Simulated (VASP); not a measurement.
A slab of WS₂ (9 atoms) lies on a slab of Ru (16 atoms), which is strained to the upper slab's lattice; vacuum lies outside, and all atoms relax. 2 lateral placings were started. The work of adhesion counts from the two slabs relaxed apart in the same cell; bare or polar faces keep loose bonds or charge there, which raises it. Calculation: PBE GGA with D3 dispersion (Becke-Johnson damping), VASP's PBE PAW potentials (set 64) (plane waves; VASP). Settings: PREC = Normal, LREAL = Auto, 350 eV cut-off, 5×5×1 Γ-centred mesh, first-order Methfessel-Paxton smearing of 0.10 eV, potentials Ru W S.

The placing of lowest energy ends as:

```
Ru16W3S6
1.0
    5.45596     0.00000     0.00000
   -2.72798     4.72500     0.00000
    0.00000     0.00000    27.47392
Ru W S
16 3 6
Direct
  0.33295   0.16781   0.28689
  0.33646   0.17083   0.43801
  0.16667   0.33333   0.36052
  0.16667   0.33333   0.51175
  0.33219   0.66514   0.28689
  0.32917   0.66563   0.43801
  0.16729   0.83408   0.36084
  0.16703   0.84859   0.51262
  0.83486   0.16705   0.28689
  0.83437   0.16354   0.43801
  0.66679   0.33271   0.36084
  0.68156   0.33297   0.51262
  0.83333   0.66667   0.28649
  0.83333   0.66667   0.43762
  0.66592   0.83321   0.36084
  0.65141   0.81844   0.51262
  0.49980   0.33279   0.65286
  0.83299   0.00020   0.65286
  0.16721   0.66701   0.65286
  0.50011   0.66635   0.71011
  0.50196   0.66802   0.59445
  0.83365   0.33376   0.71011
  0.83198   0.33395   0.59445
  0.16624   0.99989   0.71011
  0.16605   0.99804   0.59445
```

Task: Give the work of adhesion of this placing.

Result: 1.77 J/m²; the other start ends in the same registry, shifted by half a cell vector, so its equal binding doesn't show how much the placing matters. This is a chemically bonded contact.
| placing | work of adhesion (J/m²) | distance between the slabs (Å) | work function on the WS2 side (eV) | on the Ru side (eV) |
|---|---|---|---|---|
| 1 | 1.76 | 2.25 | 4.48 | 4.85 |
| 2 | 1.77 | 2.25 | 4.48 | 4.85 |

Runs of the series that failed, ran out of time, didn't relax or are held back are left out.
